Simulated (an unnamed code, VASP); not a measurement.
# TiGe2N4 (TiGe2N4 monolayer): VASP beside the unnamed code

One calculation is typed for both programs; each brings its own data sets. How far apart do they land? Of the first pair: The structure shown is the start of the unnamed-code relaxation below; VASP solves that cell, so the two are compared at the walk's first step.

Calculated with the unnamed code; plane waves, with VASP 6.6.1 beside it; LDA.

### Step 1. The structure

The cell holds 7 atoms: 4 N, 2 Ge and 1 Ti. Cell: a = 3.020 Å, b = 3.020 Å, c = 45.602 Å, α = 90.0°, β = 90.0°, γ = 120.0°. Vacuum lies along c.

As a file:

```xyz
7
Lattice="3.0200 0.0000 0.0000 -1.5100 2.6154 0.0000 0.0000 0.0000 45.6024" Properties=species:S:1:pos:R:3
N     0.0000    0.0000   19.1500
N     0.0000    1.7436   21.5778
N     0.0000    1.7436   24.0246
N     0.0000    0.0000   26.4524
Ge    0.0000    1.7436   19.7378
Ge    0.0000    1.7436   25.8646
Ti    0.0000    0.0000   22.8012
```

### Step 2. The unnamed code: relaxation, LDA

The unnamed code runs on its default PAW (the set named soft_2) files.

The two programs are compared at the cell with which this relaxation starts, whose forces are those of its first step.

File input.yaml:

```yaml
crystal:
  lattice:
    - [3.02, 0.0, 0.0]
    - [-1.51, 2.6153967194, 0.0]
    - [0.0, 0.0, 45.6023765639]
  atoms:
    - { symbol: "N", position: [0.0, 0.0, 0.4199342544] }
    - { symbol: Ge, position: [0.3333333333, 0.6666666667, 0.4328231468] }
    - { symbol: "N", position: [0.3333333333, 0.6666666667, 0.4731719211] }
    - { symbol: Ti, position: [0.0, 0.0, 0.5] }
    - { symbol: "N", position: [0.3333333333, 0.6666666667, 0.5268280789] }
    - { symbol: Ge, position: [0.3333333333, 0.6666666667, 0.5671768532] }
    - { symbol: "N", position: [0.0, 0.0, 0.5800657456] }
  periodic: [true, true, false]
kpoints:
  mp_grid: { grid: [12, 12, 1] }
hamiltonian:
  xc: lda
scf:
  occupations: { method: fermi_dirac, width: 0.05 }
  convergence: { dr2_threshold: 1.0e-09 }
relax:
  f_tol: 0.004
  max_steps: 90
  cell: {}
output:
  write_potential: true
  write_density: true
  volumetric_format: npy
```

The run is started by

```bash
$ dft run input.yaml --threads 4 --pin off --max-ram 12288MiB --backend cpu --events-out ev --progress --plain --runs-dir out
```

Numbers of over 12 decimals in the logs are rounded to 6 here.

The program printed:

```text
Warning: relax.cell: scf.convergence.dr2_threshold = 1e-9 eV is looser than the 2.33822619111e-10 eV advised for a relaxation that steers and ends on the stress (1e-10 eV for each atom of the cell: 7, times the square of relax.cell.stress_2d_tol = 0.05 N/m over 17.3 Å (the atoms' height at the walk's start and 5 Å past either face), 2.890e-2 GPa, over a crystal's default 0.05). What an SCF threshold leaves in a stress goes as its square root, and in the free energy as the threshold itself, and one threshold admits the most on a small cell: [figures from the program's tests cut] Set scf.convergence.dr2_threshold to 2.33822619111e-10 eV or tighter. [rest of the remark cut]
Engine: dft, aarch64-unknown-linux-gnu
Pseudopotentials: kind: paw
Pseudopotential: N, paw, valence charge 5, recommended cutoff 420 eV (normal), N.paw
Pseudopotential: Ge, paw, valence charge 14, recommended cutoff 420 eV (normal), Ge.paw
Pseudopotential: Ti, paw, valence charge 12, recommended cutoff 420 eV (normal), Ti.paw
Functional definition: SPW92
  exchange = slater_x
  correlation = pw_c
Crystal: 7 atoms, lattice volume = 360.190 Å³
Basis set: ecut = 420 eV, 6909 PW (Γ)
Bands: 37, of which v1, the nominal top of the filled ones, is band 30 counted from 1 (29 counted from 0)
Symmetry: 12 space group operations
Space group: P-6m2 (ITA 187), of the structure as read, at distance tolerance 7.1e-5 Å
k-points: 19 of 144 (time reversal used)
Non-local potential: N, projectors of the file, l = 0: 2, l = 1: 2, l = 2: 1
Non-local potential: Ge, projectors of the file, l = 0: 2, l = 1: 2, l = 2: 3, l = 3: 1
Non-local potential: Ti, projectors of the file, l = 0: 3, l = 1: 2, l = 2: 3, l = 3: 1
PAW form: soft (Blöchl's): semilocal exchange-correlation on the pseudo side does not see the compensation charge
PAW frozen core: N, regenerated for the run's functional, and the local potential with it (the file was generated under x = pbe(κ = 0.804, μ = 0.219515), c = pbe(β = 0.066725))
PAW frozen core: Ge, regenerated for the run's functional, and the local potential with it (the file was generated under x = pbe(κ = 0.804, μ = 0.219515), c = pbe(β = 0.066725))
PAW frozen core: Ti, regenerated for the run's functional, and the local potential with it (the file was generated under x = pbe(κ = 0.804, μ = 0.219515), c = pbe(β = 0.066725))
PAW one-centre angular grid: N, 110 points (default); XC on 64 Gauss nodes
PAW one-centre angular grid: Ge, 590 points (default); XC on 64 Gauss nodes
PAW one-centre angular grid: Ti, 590 points (default); XC on 64 Gauss nodes
Initial density: superposition of atomic densities (neutral atoms: chi_scale 0, normalization atom), corrected by the library's trained network
Initial wavefunctions: pseudopotential atomic-orbital guess
Functional: x = slater, c = lda
SCF iter   1: F=—  HF=-12380.558956 eV  |F-HF|=—  |Δ(HF+E_count)|=         —  Δρ=5.69e-3  dr2=1.24e-1  ethr=1.77e-3  ⟨swp⟩=10.8  Hψ=4181  notcnv=0  defer=18
preconditioner: auto → Resta (q_TF=auto, 2.024 Å⁻¹)  ε∞=1.7  [insulator: Δε(μ)=1.214 eV  Ē_g=17.149 eV  σ=0.050 eV  W_gap=1.00  n_scr=28 (ndim 8)  ℏωp=14.1 eV  f_vac=0.767  D(μ)=0.00/eV (n_scr^D=0)  ε∞_Penn≈1.7  vacuum switching on, ρ_ref=2.1e-2 e/Å³]
SCF iter   2: F=—  HF=-12380.528852 eV  |F-HF|=—  |Δ(HF+E_count)|=   3.01e-2  Δρ=3.58e-3  dr2=4.60e-2  ethr=2.07e-4  ⟨swp⟩=3.2  Hψ=1545  notcnv=0  defer=35
SCF iter   3: F=—  HF=-12380.527222 eV  |F-HF|=—  |Δ(HF+E_count)|=   1.63e-3  Δρ=2.68e-3  dr2=4.22e-2  ethr=7.67e-5  ⟨swp⟩=2.9  Hψ=1252  notcnv=0  defer=35
SCF iter   4: F=—  HF=-12380.522557 eV  |F-HF|=—  |Δ(HF+E_count)|=   4.67e-3  Δρ=1.09e-3  dr2=4.50e-3  ethr=7.03e-5  ⟨swp⟩=2.5  Hψ=859  notcnv=0  defer=35
SCF iter   5: F=—  HF=-12380.522657 eV  |F-HF|=—  |Δ(HF+E_count)|=   1.00e-4  Δρ=3.77e-4  dr2=6.31e-4  ethr=7.50e-6  ⟨swp⟩=3.2  Hψ=1209  notcnv=0  defer=35
SCF iter   6: F=—  HF=-12380.522617 eV  |F-HF|=—  |Δ(HF+E_count)|=   4.02e-5  Δρ=9.99e-5  dr2=3.19e-5  ethr=1.05e-6  ⟨swp⟩=2.7  Hψ=1093  notcnv=0  defer=35
SCF iter   7: F=—  HF=-12380.522618 eV  |F-HF|=—  |Δ(HF+E_count)|=   1.46e-6  Δρ=3.82e-5  dr2=6.25e-6  ethr=5.32e-8  ⟨swp⟩=3.4  Hψ=1484  notcnv=0  defer=35
SCF iter   8: F=—  HF=-12380.522620 eV  |F-HF|=—  |Δ(HF+E_count)|=   1.47e-6  Δρ=1.30e-5  dr2=4.64e-7  ethr=1.04e-8  ⟨swp⟩=2.7  Hψ=1052  notcnv=0  defer=35
[...]
SCF iter   7: F=-12380.729128 eV  HF=-12380.729128 eV  |F-HF|=1.66e-10  |Δ(HF+E_count)|=  4.58e-10  Δρ=2.06e-7  dr2=1.92e-10  ethr=1.67e-12  ⟨swp⟩=11.8  Hψ=5290  notcnv=0
SCF 8 converged in 7 iterations: F = -12380.729128 eV  dr2 = 1.92e-10
relax step   8: F+E_penalty+E_count = -12380.72912770 eV  Δ(F+E_penalty+E_count) = -8.575e-5 eV  max|allowed force component| = 3.993e-5 eV/Å  Δτ_max = 0.0004 Å  P = -0.002 N/m  Ω = 356.062 Å³  energy of the carried Pulay correction = +8.039e-5 eV  fix = [c, alpha, beta]  reactions: c -0.000 N/m  (7 SCF iters, accepted)
iter 1 solved again at ethr=3.43e-7 eV; its pass at ethr=3.10e-3 eV (dr2=2.06e-4 eV) is discarded
SCF iter   1: F=—  HF=-12380.729003 eV  |F-HF|=—  |Δ(HF+E_count)|=         —  Δρ=2.05e-6  dr2=1.25e-8  ethr=3.43e-7  ⟨swp⟩=5.8  Hψ=7267  notcnv=0
eigensolver tolerance schedule: the retry pair's looser diagonalisation over-reported the residual by 16547.66 of it (diagonalisation noise at an unbounded share of the residual, at the tolerance the schedule requests for it); recorded, not acted on — ethr = c·dr2/N_el stays at c = 1.0e-1
SCF iter   2: F=—  HF=-12380.729059 eV  |F-HF|=—  |Δ(HF+E_count)|=   5.60e-5  Δρ=2.32e-6  dr2=1.85e-8  ethr=2.08e-11  ⟨swp⟩=6.6  Hψ=2949  notcnv=0
SCF iter   3: F=—  HF=-12380.729059 eV  |F-HF|=—  |Δ(HF+E_count)|=   6.56e-9  Δρ=9.34e-7  dr2=2.60e-9  ethr=2.08e-11  ⟨swp⟩=2.4  Hψ=1215  notcnv=0
SCF iter   4: F=—  HF=-12380.729059 eV  |F-HF|=—  |Δ(HF+E_count)|=   1.04e-9  Δρ=8.43e-7  dr2=2.33e-9  ethr=4.34e-12  ⟨swp⟩=3.1  Hψ=1579  notcnv=0
SCF iter   5: F=-12380.729059 eV  HF=-12380.729059 eV  |F-HF|=3.42e-10  |Δ(HF+E_count)|=  8.89e-10  Δρ=2.94e-7  dr2=2.19e-10  ethr=1.67e-12  ⟨swp⟩=13.3  Hψ=6444  notcnv=0
SCF 9 converged in 5 iterations: F = -12380.729059 eV  dr2 = 2.19e-10
relax step   9: F+E_penalty+E_count = -12380.72905871 eV  Δ(F+E_penalty+E_count) = +6.899e-5 eV  max|allowed force component| = 2.796e-5 eV/Å  Δτ_max = 0.0000 Å  P = -0.003 N/m  Ω = 356.062 Å³  fix = [c, alpha, beta]  reactions: c -0.000 N/m  stress off target by 2.61e-3 N/m on what of the cell is left free  SCF on the basis re-selected at this cell (its energy is not comparable with the rows above)  (5 SCF iters)
basis re-selected at this cell: Δ(F+E_penalty+E_count) = +6.899e-5 eV, ΔP = -0.001 N/m vs the last step (what re-selecting the basis moved, of the pressure what is left beyond the Pulay correction that the steps carried, after the strain that the cell walked since its last selection, with what the two solves' SCF thresholds leave and, on support functions, any second-order correction that the steps lacked; it is no m [...]
WARN: The output density's exchange-correlation potential varies sharply where the density is thin. Do not read a vacuum level from v_tot or v_xc, or from such a field of the output density. On a cell that repeats whose density bears no net charge and no dipole along the vacuum's axis use v_es (v_loc + v_h of the components); under efield.dipole_correction with no amplitude use v_es + v_field, which holds any externa [...]
SCF converged after 5 iterations
Free energy (F): -12380.729059 eV
Harris-Foulkes:  -12380.729059 eV  (|F-HF|=3.42e-10)
Internal energy: -12380.729057 eV  (E = F + TS)
E sigma→0 (E₀):  -12380.729058 eV
Entropy (-TS):   -0.000002 eV (-0.000 meV/atom)
Fermi energy:    -6.514167 eV
--- Per-component energies (eV) ---
  E_band       = -1411.124804
  E_kinetic    = 1022.962920
  E_local      = -357092.394019  (includes V_loc(G=0)·N_el)
  E_nonlocal   = 1051.001589
  E_hartree    = 177531.696754
  E_xc         = -486.001454
  E_vxc        = -557.696206  (∫ρ·V_xc dr)
  E_paw        = -5361.401758  (= ΣΔE_a)
  E_vpaw       = -898.392082  (= ΣTr[D̂ρ^β])
  E_aug_tail   = 0.000945  (compensation charges beyond the density's cutoff)
  E_ewald      = 170948.943188
  E_core_change = 4.462779  (= ΣΔE_core)
  E_smearing   = -0.000002  (= −TS)
  E_closure    = 0.000000  (closes the sum)
  Σ components = -12380.729059   (vs F -12380.729059, Δ=0.00e0)
--- Forces (eV/Å), atoms counted from 1 ---
  atom   1  N     -0.00000000    -0.00000000    -0.00002796
  atom   2  Ge     0.00000000     0.00000000    -0.00002447
  atom   3  N      0.00000000    -0.00000000    -0.00001243
  atom   4  Ti    -0.00000000    -0.00000000     0.00000000
  atom   5  N      0.00000000    -0.00000000     0.00001243
  atom   6  Ge     0.00000000     0.00000000     0.00002447
  atom   7  N     -0.00000000    -0.00000000     0.00002796
  max |Σ_I F_I| component: 6.41e-16 eV/Å
--- 2D stress c σ (N/m, compression-positive) ---
       -0.002613       0.000000      -0.000000
        0.000000      -0.002613      -0.000000
       -0.000000      -0.000000      -0.000000
  P = ½ c Tr σ = -0.0026 N/m
--- Band table (eV; the first three rows and the last of 19) ---
  k-point 0: bands = [... 26 lower, -8.7321, -7.6909, -7.6909, -7.3002, -5.1590, -3.4449, -3.3560, -2.8689, ... 3 higher]
  k-point 1: bands = [... 26 lower, -8.7933, -7.8870, -7.8029, -7.1293, -5.0097, -3.4679, -3.3542, -2.7234, ... 3 higher]
  k-point 2: bands = [... 26 lower, -8.7327, -8.2186, -8.0853, -7.1437, -5.1676, -3.4207, -3.3002, -2.7693, ... 3 higher]
  k-point 18: bands = [... 26 lower, -9.4667, -9.1926, -7.9596, -7.3767, -5.4499, -4.3221, -2.5470, -2.2300, ... 3 higher]
  the weakly bound empty levels are not read free of the cell's end (no_gap_told)
--- Relaxed structure (7 steps of the walk, 7 accepted, 2 SCFs on fresh bases) ---
  F+E_penalty+E_count = -12380.72905871 eV   max|allowed force component| = 2.796e-5 eV/Å   (the final SCF, on the basis selected at the relaxed cell)
  cell:  # Å, volume = 356.0615 Å³
    - [3.002641, 0, 0]
    - [-1.501321, 2.600364, 0]
    - [0, 0, 45.6023765639]
  atoms:
    - { symbol: N, position: [1.0804155606538398e-17, -5.0896049586023806e-17, 0.421364] }
    - { symbol: Ge, position: [0.333333, 0.666667, 0.434447] }
    - { symbol: N, position: [0.333333, 0.666667, 0.475119] }
    - { symbol: Ti, position: [1.0573552618555006e-17, -5.135725556199065e-17, 0.5] }
    - { symbol: N, position: [0.333333, 0.666667, 0.524881] }
    - { symbol: Ge, position: [0.333333, 0.666667, 0.565553] }
    - { symbol: N, position: [1.034294963057157e-17, -5.181846153795745e-17, 0.578636] }
```

Wall time 68 s (4 threads of Arm Neoverse V1, shared host); peak memory 0.74 GiB.

In the SCF lines HF is the Harris–Foulkes energy and dr2 the Hartree energy of the density residual, in eV; the loop may stop once dr2 is under the threshold and the program's other checks hold. Hψ counts applications of the Hamiltonian.

(Part 1 of 2 ends here.)

[Lines on the potential files, build, host, timing and source positions are cut from VASP's logs without a mark.]

[Logs are printed without paths, hosts, clocks, repeated set-up lines and the standing remarks that a program may print on its own settings, such as how far it seeks lower states.]

[Hosts, paths, dates, database ids (printed as entryN), source tags and the programs' standing remarks are cut or masked in the printed files.]

[VASP runs that did not converge can be left out without a line of their own.]
